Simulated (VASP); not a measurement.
Given:

```
CELL_PARAMETERS angstrom
      5.00557    -8.66990     0.00000
      5.00557     8.66990     0.00000
      0.00000     0.00000    10.98665
ATOMIC_POSITIONS crystal
  Si 0.00000 0.23485 0.16667
  Si 0.26515 0.26515 0.00000
  Si 0.23485 0.00000 0.33333
  Si 0.00000 0.23485 0.66667
  Si 0.26515 0.26515 0.50000
  Si 0.23485 0.00000 0.83333
  Si 0.00000 0.73485 0.16667
  Si 0.26515 0.76515 0.00000
  Si 0.23485 0.50000 0.33333
  Si 0.00000 0.73485 0.66667
  Si 0.26515 0.76515 0.50000
  Si 0.23485 0.50000 0.83333
  Si 0.49524 0.22956 0.16999
  Si 0.76515 0.26515 0.00000
  Si 0.73485 0.00000 0.33333
  Si 0.50000 0.23485 0.66667
  Si 0.76472 0.26210 0.50127
  Si 0.73485 0.00000 0.83333
  Si 0.50000 0.73485 0.16667
  Si 0.76515 0.76515 0.00000
  Si 0.50000 0.73485 0.66667
  Si 0.76064 0.76051 0.50254
  Si 0.73485 0.50000 0.83333
  O  0.13345 0.20675 0.10712
  O  0.29325 0.42670 0.44045
  O  0.36655 0.07330 0.22622
  O  0.42670 0.29325 0.05955
  O  0.20675 0.13345 0.39288
  O  0.07330 0.36655 0.27378
  O  0.13345 0.20675 0.60712
  O  0.29325 0.42670 0.94045
  O  0.36655 0.07330 0.72622
  O  0.42670 0.29325 0.55955
  O  0.20675 0.13345 0.89288
  O  0.07330 0.36655 0.77378
  O  0.13345 0.70675 0.10712
  O  0.29325 0.92670 0.44045
  O  0.36655 0.57330 0.22622
  O  0.42670 0.79325 0.05955
  O  0.20675 0.63345 0.39288
  O  0.07330 0.86655 0.27378
  O  0.13345 0.70675 0.60712
  O  0.29325 0.92670 0.94045
  O  0.36655 0.57330 0.72622
  O  0.42670 0.79325 0.55955
  O  0.20675 0.63345 0.89288
  O  0.07330 0.86655 0.77378
  O  0.63345 0.20675 0.10712
  O  0.78680 0.42541 0.44395
  O  0.86655 0.07330 0.22622
  O  0.92670 0.29325 0.05955
  O  0.70675 0.13345 0.39288
  O  0.56899 0.36653 0.27540
  O  0.63345 0.20675 0.60712
  O  0.79325 0.42670 0.94045
  O  0.86655 0.07330 0.72622
  O  0.92670 0.29325 0.55955
  O  0.70675 0.13345 0.89288
  O  0.57330 0.36655 0.77378
  O  0.63345 0.70675 0.10712
  O  0.79325 0.92670 0.44045
  O  0.86764 0.56993 0.22379
  O  0.92670 0.79325 0.05955
  O  0.71138 0.63504 0.39399
  O  0.57330 0.86655 0.27378
  O  0.63345 0.70675 0.60712
  O  0.79325 0.92670 0.94045
  O  0.86655 0.57330 0.72622
  O  0.92670 0.79325 0.55955
  O  0.70675 0.63345 0.89288
  O  0.57330 0.86655 0.77378
  P  0.73192 0.49328 0.33402
```
Cell charge -1.

All values below come from PBE GGA, VASP's PBE PAW potentials (set 64) (plane waves; VASP). Settings: PREC = Normal, LREAL = Auto, ISYM = 0, NELECT = 386.0, EDIFF = 1E-5, 400 eV cut-off, 1×1×1 Γ-centred mesh, Gaussian smearing of 0.050 eV, potentials Si O P.

The cell is charged, with a uniform compensating background. The supercell is sampled at Γ alone, which is coarse: total energies, pressure and levels can be off, energies of defects by several tenths of an eV.

The ions are relaxed. Which structure does the run end with?

```
CELL_PARAMETERS angstrom
      5.00557    -8.66990     0.00000
      5.00557     8.66990     0.00000
      0.00000     0.00000    10.98665
ATOMIC_POSITIONS crystal
  Si 0.00076 0.23740 0.16617
  Si 0.26437 0.26468 0.00049
  Si 0.23617 0.99955 0.33588
  Si 0.99967 0.23807 0.66700
  Si 0.26194 0.26325 0.50044
  Si 0.23585 0.99954 0.83370
  Si 0.00153 0.73808 0.16679
  Si 0.26158 0.76169 0.00005
  Si 0.23573 0.49986 0.33344
  Si 0.00049 0.73561 0.66730
  Si 0.26356 0.76248 0.50103
  Si 0.23632 0.49999 0.83345
  Si 0.50002 0.23552 0.16605
  Si 0.76439 0.26360 0.99974
  Si 0.73647 0.99966 0.33118
  Si 0.49797 0.23652 0.66733
  Si 0.76252 0.26081 0.50040
  Si 0.73666 0.99981 0.83352
  Si 0.49855 0.73615 0.16629
  Si 0.76144 0.76257 0.99971
  Si 0.49992 0.73506 0.66653
  Si 0.76431 0.76346 0.50076
  Si 0.73589 0.49952 0.83334
  O  0.13194 0.20739 0.10567
  O  0.29336 0.42378 0.43766
  O  0.37139 0.07832 0.23205
  O  0.42620 0.29745 0.06409
  O  0.20401 0.12897 0.39650
  O  0.07475 0.36971 0.27174
  O  0.12958 0.20730 0.60535
  O  0.29391 0.42487 0.93858
  O  0.36926 0.07491 0.72889
  O  0.42289 0.29391 0.56210
  O  0.20839 0.13150 0.89605
  O  0.07504 0.37005 0.77219
  O  0.12771 0.70190 0.10580
  O  0.29341 0.92364 0.44016
  O  0.36898 0.57580 0.22890
  O  0.42256 0.79278 0.06143
  O  0.20522 0.63004 0.39554
  O  0.07534 0.86764 0.27339
  O  0.13115 0.70507 0.60644
  O  0.29030 0.92241 0.93962
  O  0.36920 0.57499 0.72850
  O  0.42493 0.79278 0.56148
  O  0.20506 0.63001 0.89464
  O  0.07486 0.87004 0.77108
  O  0.63326 0.20879 0.10707
  O  0.79380 0.42694 0.43420
  O  0.86931 0.07619 0.22680
  O  0.92562 0.29482 0.06090
  O  0.70708 0.13112 0.39383
  O  0.58295 0.37497 0.27448
  O  0.62954 0.20883 0.60334
  O  0.79283 0.42391 0.93859
  O  0.86841 0.07717 0.72780
  O  0.92490 0.29717 0.56142
  O  0.70485 0.12910 0.89605
  O  0.57473 0.36908 0.77214
  O  0.62863 0.70513 0.10464
  O  0.79297 0.92059 0.43469
  O  0.86642 0.57170 0.23257
  O  0.92068 0.79028 0.06387
  O  0.70770 0.62408 0.39219
  O  0.57505 0.86998 0.27050
  O  0.62874 0.70196 0.60289
  O  0.79474 0.92443 0.93827
  O  0.86867 0.57493 0.72815
  O  0.92431 0.79010 0.55966
  O  0.70594 0.63033 0.89472
  O  0.57731 0.86805 0.77108
  P  0.73836 0.49942 0.33336
```
Cell charge -1.

How much energy does the relaxation gain?

The energy (σ→0) changes by -6.0 meV/atom, in 39 ionic steps.

The cell is a supercell with a defect, built from SiO2 (quartz): P_Si, charge -1. The run is not spin-polarised, so no state with unpaired spins was tried. P ends in a nearly regular tetrahedron of four O atoms, so the extra electrons have not settled on it as a lone pair. The run started close to the ideal site and finds a local minimum; a strongly distorted start may end lower.
